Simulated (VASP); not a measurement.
These are RPBE GGA, VASP's PBE PAW potentials (set 64) (plane waves; VASP) values and carry that method's errors.

The input files of a VASP run:

### KPOINTS
```
k-points along high-symmetry lines
15
Line-mode
Reciprocal
  0.000000   0.000000   0.000000 ! GAMMA
  0.500000   0.000000   0.500000 ! X

  0.500000   0.000000   0.500000 ! X
  0.625000   0.250000   0.625000 ! U

  0.375000   0.375000   0.750000 ! K
  0.000000   0.000000   0.000000 ! GAMMA

  0.000000   0.000000   0.000000 ! GAMMA
  0.500000   0.500000   0.500000 ! L

  0.500000   0.500000   0.500000 ! L
  0.500000   0.250000   0.750000 ! W

  0.500000   0.250000   0.750000 ! W
  0.500000   0.000000   0.500000 ! X
```

INCAR:
```
SYSTEM = Mg2Sn
PREC = Accurate
ENCUT = 520
EDIFF = 1E-7
NELM = 100
ALGO = Normal
LREAL = .FALSE.
LASPH = .TRUE.
ISMEAR = 0
SIGMA = 0.05
GGA = RP
LMAXMIX = 4
LWAVE = .FALSE.
LCHARG = .FALSE.
LORBIT = 11
ICHARG = 11
```

**POSCAR**
```
Mg2Sn
6.8746650
  0.0000000000   0.5000000116   0.5000000116
  0.5000000116   0.0000000000   0.5000000116
  0.5000000116   0.5000000116   0.0000000000
Mg Sn
2 1
Cartesian
  0.2500000058   0.2500000058   0.2500000058
  0.7500000175   0.7500000175   0.7500000175
  0.5000000116   1.0000000233   0.5000000116
```

POTCAR, in this order: Mg Sn_d (PBE.64 set). Program: vasp_std. Read from the step before: CHGCAR.

Output

OSZICAR:
```
       N       E                     dE             d eps       ncg     rms          rms(c)
DAV:   1     0.869958161168E+02    0.86996E+02   -0.84997E+03  2355   0.140E+03
DAV:   2     0.104741604110E+01   -0.85948E+02   -0.83786E+02  2375   0.298E+02
DAV:   3    -0.532055014487E+01   -0.63680E+01   -0.61663E+01  3015   0.805E+01
DAV:   4    -0.548551031608E+01   -0.16496E+00   -0.16411E+00  2807   0.139E+01
DAV:   5    -0.549158475333E+01   -0.60744E-02   -0.60733E-02  3307   0.245E+00
DAV:   6    -0.549182900566E+01   -0.24425E-03   -0.24425E-03  3161   0.395E-01
DAV:   7    -0.549183128327E+01   -0.22776E-05   -0.22779E-05  3302   0.402E-02
DAV:   8    -0.549183132768E+01   -0.44405E-07   -0.44147E-07  2807   0.559E-03
   1 F= -.54918313E+01 E0= -.54891776E+01  d E =-.530739E-02
```

OUTCAR:
```
 val. band max:        3.9899123136   @ k =   0.0804   0.0804   0.1607

 cond. band min:       4.0134579324   @ k =   0.5357   0.0714   0.5357



 k-point     1 :       0.0000    0.0000    0.0000
  band No.  band energies     occupation
      1     -16.9493      2.00000
      2     -16.9493      2.00000
      3     -16.9493      2.00000
      4     -16.9160      2.00000
      5     -16.9160      2.00000
      6      -4.8221      2.00000
      7       4.0398      0.38301
      8       4.0398      0.38300
      9       4.0398      0.38300
     10       5.2665      0.00000
     11       6.1119      0.00000
     12       6.1119      0.00000
     13       6.1119      0.00000

 k-point     2 :       0.0357    0.0000    0.0357
  band No.  band energies     occupation
      1     -16.9493      2.00000
      2     -16.9492      2.00000
      3     -16.9492      2.00000
      4     -16.9161      2.00000
      5     -16.9160      2.00000
      6      -4.8089      2.00000
      7       3.8750      1.99985
      8       3.9769      1.63634
      9       3.9769      1.63633
     10       5.4394      0.00000
     11       6.0282      0.00000
     12       6.1955      0.00000
     13       6.1955      0.00000

 k-point     3 :       0.0714    0.0000    0.0714
  band No.  band energies     occupation
      1     -16.9494      2.00000
      2     -16.9490      2.00000
      3     -16.9490      2.00000
      4     -16.9161      2.00000
      5     -16.9159      2.00000
      6      -4.7693      2.00000
      7       3.5234      2.00000
      8       3.8137      2.00000
      9       3.8137      2.00000
     10       5.8086      0.00000
     11       5.8233      0.00000
     12       6.4200      0.00000
     13       6.4200      0.00000

 k-point     4 :       0.1071    0.0000    0.1071
  band No.  band energies     occupation
      1     -16.9495      2.00000
      2     -16.9487      2.00000
      3     -16.9487      2.00000
      4     -16.9162      2.00000
...
```

The density is held fixed in this step, so its total energy and stress have no physical meaning. Unless said otherwise, spin-orbit coupling is left out, though it shifts the bands of the heavy elements here.

The compound is Mg2Sn in the antifluorite structure. It was relaxed first, which changed the volume by +5 %.
